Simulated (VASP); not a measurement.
Write the native input for VASP 6.6.1 that does the following.

| Item | Value |
| --- | --- |
| Task | single point |
| Functional | PBE |
| Potentials or basis | VASP PAW PBE potentials, release 64 (Al, Te, H) |
| Cutoff | 520 eV |
| k mesh | 4 × 4 × 4 |
| Occupations | gaussian, width 0.1 eV |
| Spin | no spin polarisation |
| Dipole correction | no |
| Further INCAR settings | ALGO = Fast; EDIFF = 1e-06; NBANDS = 23 |

The structure of Al3Te3H lies in POSCAR:

```
Al3Te3H
1.0
    4.7664503900      0.0000000000      0.0000000000
    0.0000000000      4.7664503900      0.0000000000
    0.0000000000      0.0000000000      4.7664503900
Al Te H
3 3 1
Direct
    0.0000000000      0.5000000000      0.5000000000
    0.5000000000      0.0000000000      0.5000000000
    0.5000000000      0.5000000000      0.0000000000
    0.5000000000      0.0000000000      0.0000000000
    0.0000000000      0.5000000000      0.0000000000
    0.0000000000      0.0000000000      0.5000000000
    0.5000000000      0.5000000000      0.5000000000
```

The cell was built by a generator and needn't be a form met in nature.

The cell isn't the ideal one: random cell by space group and Wyckoff sites (Pm-3m, No. 221).

The input as run:

INCAR

```
PREC     = Accurate       # precision mode
ENCUT    = 520            # plane-wave cutoff, eV
EDIFF    = 1E-6           # SCF threshold, eV
ISMEAR   = 0              # smearing method
SIGMA    = 0.1            # smearing width, eV
LREAL    = False          # projectors in reciprocal space
LASPH    = True           # aspherical terms in the spheres
NELM     = 80             # most SCF steps
ALGO     = Fast           # electronic algorithm
ISIF     = 2              # what is computed and relaxed
LWAVE    = False          # write WAVECAR
LCHARG   = True           # write CHGCAR
GGA      = PE             # functional
LELF     = True           # ELF
LVHAR    = True         
NBANDS   = 23             # bands
```

KPOINTS

```
Automatic mesh
0
Gamma
  4 4 4
```

Potentials or basis: VASP PAW PBE potentials, release 64 (Al, Te, H).

Run with:

```sh
$ cat potpaw_PBE.64/Al/POTCAR potpaw_PBE.64/Te/POTCAR potpaw_PBE.64/H/POTCAR > POTCAR
$ mpirun -np 1 vasp_std > vasp.out
```

Results of the run:

| Quantity | Value |
| --- | --- |
| Pressure | 54.7 GPa |
| Band gap on the k mesh | none (metal or under the smearing width) |

Caveat: the pressure on the cell as given is tens of GPa.

Wall time 25 s on 1 thread of Intel(R) Xeon(R) Platinum 8375C CPU @ 2.90GHz (Ice Lake), with other jobs on the host, peak memory 0.21 GiB.
